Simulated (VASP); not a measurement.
# ZrBi (CsCl type) (Pm-3m) in VASP: a series of runs

ZrBi (CsCl type) is run at these levels: PBE; tasks: single point.

Everything below comes from runs of VASP 6.6.1. Logs are shortened: lines on timing, memory, paths and dates and some standing lists are left out, and cuts for length are marked.

## 1. The cell of the first run

It takes space group Pm-3m (No. 221, cubic). The conventional cell has a = 2.762 Å, b = 2.762 Å, c = 2.762 Å, α = 90.00°, β = 90.00°, γ = 90.00°. Zr (site symmetry m-3m) has 8 Bi at 2.39 Å and 6 Zr at 2.76 Å within 3.2 Å. Within 3.2 Å of Bi (site symmetry m-3m) lie 8 Zr at 2.39 Å and 6 Bi at 2.76 Å.

## 2. Single point, PBE (10.53 Å³/atom)

File INCAR:

```
PREC = Accurate
ENCUT = 500
EDIFF = 1E-6
ISMEAR = -1
SIGMA = 0.08
LREAL = F
LASPH = T
NELM = 120
ALGO = Normal
ISIF = 2
LWAVE = F
LCHARG = F
GGA = PE
NBANDS = 20
GGA_COMPAT = F
```

File KPOINTS:

```
regular mesh
0
Gamma
  11 11 11
```

File POSCAR:

```
ZrBi
1.0
    2.7616990032      0.0000000000      0.0000000000
    0.0000000000      2.7616990032      0.0000000000
    0.0000000000      0.0000000000      2.7616990032
Zr Bi
1 1
Direct
    0.0000000000      0.0000000000      0.0000000000
    0.5000000000      0.5000000000      0.5000000000
```

Potentials or basis: VASP PAW PBE potentials, release 64 (Zr_sv, Bi_d).

Started as:

```console
$ cat potpaw_PBE.64/Zr_sv/POTCAR potpaw_PBE.64/Bi_d/POTCAR > POTCAR
$ mpirun -np 1 vasp_std > vasp.out
```

OUTCAR:

```text
PREC = Accurate
   ENCUT = 500
   EDIFF = 1E-6
   ISMEAR = -1
   LREAL = F
   LASPH = T
   NELM = 120
   ISIF = 2
   GGA = PE

 ion  position               nearest neighbor table
   1  0.000  0.000  0.000-   2 2.39   2 2.39   2 2.39   2 2.39   2 2.39   2 2.39   2 2.39   2 2.39

   2  0.500  0.500  0.500-   1 2.39   1 2.39   1 2.39   1 2.39   1 2.39   1 2.39   1 2.39   1 2.39

  LATTYP: Found a simple cubic cell.
 ALAT       =     2.7616990032

  Lattice vectors:

 A1 = (   2.7616990032,   0.0000000000,   0.0000000000)
 A2 = (   0.0000000000,   2.7616990032,   0.0000000000)
 A3 = (   0.0000000000,   0.0000000000,   2.7616990032)

Analysis of symmetry for initial positions (statically):
=====================================================================
 Subroutine PRICEL returns:
 Original cell was already a primitive cell.

 Routine SETGRP: Setting up the symmetry group for a
 simple cubic supercell.

 Subroutine GETGRP returns: Found 48 space group operations
 (whereof 48 operations were pure point group operations)
 out of a pool of 48 trial point group operations.

The static configuration has the point symmetry O_h .

Analysis of symmetry for dynamics (positions and initial velocities):
=====================================================================
 Subroutine PRICEL returns:
 Original cell was already a primitive cell.

 Routine SETGRP: Setting up the symmetry group for a
 simple cubic supercell.

 Subroutine GETGRP returns: Found 48 space group operations
 (whereof 48 operations were pure point group operations)
 out of a pool of 48 trial point group operations.

The dynamic configuration has the point symmetry O_h .

 Subroutine INISYM returns: Found 48 space group operations
 (whereof 48 operations are pure point group operations),
 and found     1 'primitive' translations

----------------------------------------------------------------------------------------

                                     Primitive cell

  volume of cell :      21.0634

  direct lattice vectors                    reciprocal lattice vectors
     2.761699003  0.000000000  0.000000000     0.362095941  0.000000000  0.000000000
     0.000000000  2.761699003  0.000000000     0.000000000  0.362095941  0.000000000
     0.000000000  0.000000000  2.761699003     0.000000000  0.000000000  0.362095941

  length of vectors
[... 70 lines left out ...]
   NGX,Y,Z   is equivalent  to a cutoff of  12.04, 12.04, 12.04 a.u.
   NGXF,Y,Z  is equivalent  to a cutoff of  24.08, 24.08, 24.08 a.u.
 SYSTEM =  unknown system
   PREC   = accura    normal or accurate (medium, high low for compatibility)
   ISTART =      0    job   : 0-new  1-cont  2-samecut
   ICHARG =      2    charge: 1-file 2-atom 10-const
   ISPIN  =      1    spin polarized calculation?
   LNONCOLLINEAR =      F non collinear calculations
   LSORBIT =      F    spin-orbit coupling
   LASPH  =      T    aspherical Exc in radial PAW
   ENCUT  =  500.0 eV  36.75 Ry    6.06 a.u.   5.04  5.04  5.04*2*pi/ulx,y,z
   NELM   =    120;   NELMIN=  2; NELMDL= -5     # of ELM steps
   EDIFF  = 0.1E-05   stopping-criterion for ELM
   LREAL  =      F    real-space projection
   EDIFFG = 0.1E-04   stopping-criterion for IOM
   NSW    =      0    number of steps for IOM
   IBRION =     -1    ionic relax: 0-MD 1-quasi-New 2-CG
   NFREE  =      0    steps in history (QN), initial steepest desc. (CG)
   ISIF   =      2    stress and relaxation
   ISYM   =      2    0-nonsym 1-usesym 2-fastsym
   POTIM  = 0.5000    time-step for ionic-motion
   TEBEG  =    0.0;   TEEND  =   0.0 temperature during run
   PSTRESS=    0.0 pullay stress
   NELECT =      27.0000    total number of electrons
   NUPDOWN=      -1.0000    fix difference up-down
   EMIN   =  10.00;   EMAX   =-10.00  energy-range for DOS
   EFERMI =   0.00;   METHOD = LEGACY
   ISMEAR =    -1;   SIGMA  =   0.08  broadening in eV -4-tet -1-fermi 0-gaus
   EFERMI_NEDOS =   21; number of points for ismear=-14 and -15
   IALGO  =     38    algorithm
   IMIX   =      4    mixing-type and parameters
     AMIX     =   0.40;   BMIX     =  1.00
     AMIX_MAG =   1.60;   BMIX_MAG =  1.00
  volume/ion in A,a.u.               =      10.53        71.07
  Fermi-wavevector in a.u.,A,eV,Ry     =   1.778360  3.360614 43.029312  3.162565
  Thomas-Fermi vector in A             =   2.843569
   LORBIT       =      0    0 simple, 1 ext, 2 COOP (PROOUT), +10 PAW based schemes
   GGA     = PE    functional components
   LHFCALC =     F    Hartree Fock is set to
   AEXX    =    0.0000 exact exchange contribution
   IVDW    =     0    specifies the selected vdW correction
   LEPSILON=     F    determine dielectric tensor
   LRPA    =     F    only Hartree local field effects (RPA)
 non-spin polarized calculation
  energy-cutoff  :      500.00
  volume of cell :       21.06
 maximum number of plane-waves:       546
   NGX = 11   NGY = 11   NGZ = 11

 number of electron      26.9999994 magnetization

 Free energy of the ion-electron system (eV)
  ---------------------------------------------------
  ext. energy  EPLUGINS =         0.00000000
  ---------------------------------------------------
  free energy    TOTEN  =         5.85829242 eV

  energy without entropy =        5.87599078  energy(sigma->0) =        5.86714160

 E-fermi :  25.3990     XC(G=0): -15.9880

 val. band max:       25.3952054518   @ k =   0.1818   0.0909   0.0000
 cond. band min:      25.4104983062   @ k =   0.3636   0.2727   0.1818
 fundamental gap:      0.0152928544
 Fermi energy:        25.3990061591

 k-point     1 :       0.0000    0.0000    0.0000
  band No.  band energies     occupation
      1     -23.2601      2.00000
      2      -0.9421      2.00000
      3      -0.9421      2.00000
      4      -0.8748      2.00000
      5      -0.8748      2.00000
      6      -0.8748      2.00000
[... 541 lines left out ...]
     19      36.6748      0.00000
     20      39.2975      0.00000

 [... further k-points ...]
[... 5 lines left out ...]
  --------------------------------------------------------------------------------------
  -------------------------------------------------------------------------------------
  Total       60.2177107     60.2177107     60.2177107      0.0000000      0.0000000     -0.0000000
  in kB     4580.4251820   4580.4251820   4580.4251820      0.0000000      0.0000000     -0.0000000
  external PRESSURE =    4580.4251820 kB  Pullay stress =       0.0000000 kB

 VOLUME and BASIS-vectors are now :
 -----------------------------------------------------------------------------
  energy-cutoff  :      500.00
  volume of cell :       21.06
      direct lattice vectors                 reciprocal lattice vectors
     2.761699003  0.000000000  0.000000000     0.362095941  0.000000000  0.000000000
     0.000000000  2.761699003  0.000000000     0.000000000  0.362095941  0.000000000
     0.000000000  0.000000000  2.761699003     0.000000000  0.000000000  0.362095941

 POSITION                                       TOTAL-FORCE (eV/Angst)
 -----------------------------------------------------------------------------------
      0.00000      0.00000      0.00000         0.000000      0.000000      0.000000
      1.38085      1.38085      1.38085         0.000000      0.000000      0.000000
 -----------------------------------------------------------------------------------
    total drift:                               -0.000000      0.000000     -0.000000

  FREE ENERGIE OF THE ION-ELECTRON SYSTEM (eV)
  ---------------------------------------------------
  free  energy   TOTEN  =         5.8582924198 eV

  energy  without entropy=        5.8759907822  energy(sigma->0) =        5.86714160
```

stdout:

```text
POSCAR found type information on POSCAR ZrBi
 POSCAR found :  2 types and       2 ions
 scaLAPACK will be used
 LDA part: xc-table for (Slater+PW92), standard interpolation
 POSCAR, INCAR and KPOINTS ok, starting setup
 FFT: planning ... GRIDC
 FFT: planning ... GRID_SOFT
 FFT: planning ... GRID
 WAVECAR not read
 entering main loop
```

Wall time 15 s (1 thread of Intel Xeon 8481C, shared host); peak memory 0.14 GiB.

What came out:

| Quantity | Value |
| --- | --- |
| Free energy | 5.8583 eV |
| Pressure | 458.0 GPa |
| Band gap on the k mesh | zero (an odd number of electrons rules out a gap without spin polarisation) |

Caveat: the cell stands under pressure; spin-orbit coupling is left out, which moves the levels of the heavy elements.

## 3. Single point, PBE (10.53 Å³/atom)

File INCAR:

```
SYSTEM = ZrBi
PREC = Accurate ; ENCUT = 500
EDIFF = 1E-6 ; ISMEAR = -1
SIGMA = 0.08 ; LREAL = .FALSE.
LASPH = .TRUE. ; NELM = 120
ALGO = Normal ; ISIF = 2
LWAVE = .FALSE. ; LCHARG = .TRUE.
GGA = PE ; LELF = .TRUE.
LVHAR = .TRUE. ; NBANDS = 20
GGA_COMPAT = .FALSE.
```

File KPOINTS:

```
regular mesh
0
G
  11 11 11
  0 0 0
```

POSCAR is that of step 2.

Potentials or basis: VASP PAW PBE potentials, release 64 (Zr_sv, Bi_d).

Started as:

```console
$ cat potpaw_PBE.64/Zr_sv/POTCAR potpaw_PBE.64/Bi_d/POTCAR > POTCAR
$ mpirun -np 1 vasp_std > vasp.out
```

It took 15 s on 1 thread of Intel Xeon 8481C, shared host; peak memory 0.14 GiB.

It converged, with:

```
Free energy            : 5.8583 eV
Pressure               : 458.0 GPa
Band gap on the k mesh : zero (an odd number of electrons rules out a gap without spin polarisation)
```

Levels at points of the mesh, in eV from the Fermi level:
```csv
k point,band 12,band 13,band 14,band 15,band 16,band 17
"(0.00, 0.00, 0.00)",-4.16,4.21,4.21,4.21,4.79,4.79
```

Caveat: the cell stands under pressure; spin-orbit coupling is left out, which moves the levels of the heavy elements.

## 4. Single point, PBE (19.10 Å³/atom)

This run uses another cell than the first one, of 19.10 Å³/atom.

File INCAR:

```
PREC = Accurate ; ENCUT = 500
EDIFF = 1E-6 ; ISMEAR = -1
SIGMA = 0.08 ; LREAL = False
LASPH = True ; NELM = 120
ALGO = Normal ; ISIF = 2
LWAVE = False ; LCHARG = True
GGA = PE ; LELF = True
LVHAR = True ; NBANDS = 20
GGA_COMPAT = False
```

File KPOINTS:

```
Automatic mesh
0
Gamma
  11 11 11
```

File POSCAR:

```
ZrBi
1.0
    3.3681006323      0.0000000000      0.0000000000
    0.0000000000      3.3681006323      0.0000000000
    0.0000000000      0.0000000000      3.3681006323
Zr Bi
1 1
Direct
    0.0000000000      0.0000000000      0.0000000000
    0.5000000000      0.5000000000      0.5000000000
```

Started as:

```console
$ cat potpaw_PBE.64/Zr_sv/POTCAR potpaw_PBE.64/Bi_d/POTCAR > POTCAR
$ mpirun -np 1 vasp_std > vasp.out
```

Run time: 38 s. Hardware: 1 thread of Intel Xeon 8481C, shared host; peak memory 0.18 GiB.

The run converged. Its results:

| Item | Value |
| --- | --- |
| Free energy | -11.8936 eV |
| Pressure | 37.4 GPa |
| Band gap on the k mesh | zero (an odd number of electrons rules out a gap without spin polarisation) |

Levels at points of the mesh, in eV from the Fermi level:
| k point | band 11 | band 12 | band 13 | band 14 | band 15 | band 16 |
| --- | --- | --- | --- | --- | --- | --- |
| (0.00, 0.00, 0.00) | -1.66 | -1.66 | 1.44 | 1.44 | 1.44 | 3.05 |

Caveat: the cell stands under pressure; spin-orbit coupling is left out, which moves the levels of the heavy elements.

## 5. Single point, PBE (19.10 Å³/atom)

This run uses another cell than the first one, of 19.10 Å³/atom.

File INCAR:

```
SYSTEM = ZrBi
ALGO = Normal
EDIFF = 1E-6
ENCUT = 500
GGA = PE
GGA_COMPAT = .False.
ISIF = 2
ISMEAR = -1
LASPH = .True.
LCHARG = .True.
LELF = .True.
LREAL = .False.
LVHAR = .True.
LWAVE = .False.
NBANDS = 20
NELM = 120
PREC = Accurate
SIGMA = 0.08
```

File KPOINTS:

```
k-points
0
Gamma
  11 11 11
  0 0 0
```

POSCAR is that of step 4.

Started as:

```console
$ cat potpaw_PBE.64/Zr_sv/POTCAR potpaw_PBE.64/Bi_d/POTCAR > POTCAR
$ mpirun -np 1 vasp_std > vasp.out
```

Run time: 46 s. Hardware: 1 thread of Intel Xeon 8481C, shared host; peak memory 0.18 GiB.

Results (log left out):

* Free energy: -11.8936 eV
* Pressure: 37.4 GPa
* Band gap on the k mesh: zero (an odd number of electrons rules out a gap without spin polarisation)

Levels at points of the mesh, in eV from the Fermi level:
| k point | band 11 | band 12 | band 13 | band 14 | band 15 | band 16 |
| --- | --- | --- | --- | --- | --- | --- |
| (0.00, 0.00, 0.00) | -1.66 | -1.66 | 1.44 | 1.44 | 1.44 | 3.05 |

Caveat: the cell stands under pressure; spin-orbit coupling is left out, which moves the levels of the heavy elements.

## 6. Single point, PBE (14.21 Å³/atom)

This run uses another cell than the first one, of 14.21 Å³/atom.

INCAR: that of step 5 with these lines changed.

```diff
@@ -9,6 +9,4 @@
 LASPH = .True.
-LCHARG = .True.
-LELF = .True.
+LCHARG = .False.
 LREAL = .False.
-LVHAR = .True.
 LWAVE = .False.
```

KPOINTS is that of step 5.

File POSCAR:

```
ZrBi
1.0
    3.0513792540      0.0000000000      0.0000000000
    0.0000000000      3.0513792540      0.0000000000
    0.0000000000      0.0000000000      3.0513792540
Zr Bi
1 1
Direct
    0.0000000000      0.0000000000      0.0000000000
    0.5000000000      0.5000000000      0.5000000000
```

Potentials or basis: VASP PAW PBE potentials, release 64 (Zr_sv, Bi_d).

Started as:

```console
$ cat potpaw_PBE.64/Zr_sv/POTCAR potpaw_PBE.64/Bi_d/POTCAR > POTCAR
$ mpirun -np 1 vasp_std > vasp.out
```

Run time: 18 s. Hardware: 1 thread of Intel Xeon 8481C, shared host; peak memory 0.16 GiB.

The run converged. Its results:

| Property | Result |
| --- | --- |
| Free energy | -6.7901 eV |
| Pressure | 153.7 GPa |
| Band gap on the k mesh | zero (an odd number of electrons rules out a gap without spin polarisation) |

Levels at points of the mesh, in eV from the Fermi level:
| k point | band 9 | band 10 | band 11 | band 12 | band 13 | band 14 | band 15 | band 16 | band 17 | band 18 |
| --- | --- | --- | --- | --- | --- | --- | --- | --- | --- | --- |
| (0.00, 0.00, 0.00) | -23.40 | -16.01 | -2.63 | -2.63 | 2.49 | 2.49 | 2.49 | 4.02 | 4.02 | 4.02 |

Caveat: the cell stands under pressure; spin-orbit coupling is left out, which moves the levels of the heavy elements.

## 7. Overview

| cell | gap on the mesh (eV) | pressure (GPa) |
| --- | --- | --- |
| a = 2.762 Å, 2 atoms | none | 458.0 |
| a = 3.368 Å, 2 atoms | none | 37.4 |
| a = 3.051 Å, 2 atoms | none | 153.7 |

Alike in all rows: task single point; level PBE; potentials or basis VASP PAW PBE potentials, release 64 (Zr_sv, Bi_d); no spin polarisation; k mesh 11 × 11 × 11; cutoff (eV) 500; smearing fermi-dirac 0.08 eV.

Caveats: the cell stands under pressure; spin-orbit coupling is left out, which moves the levels of the heavy elements.

Total energies depend on the potentials used, so only differences within one code and one set of settings carry meaning.

The gap in the log of VASP goes by the Fermi energy; the results here count the filled bands.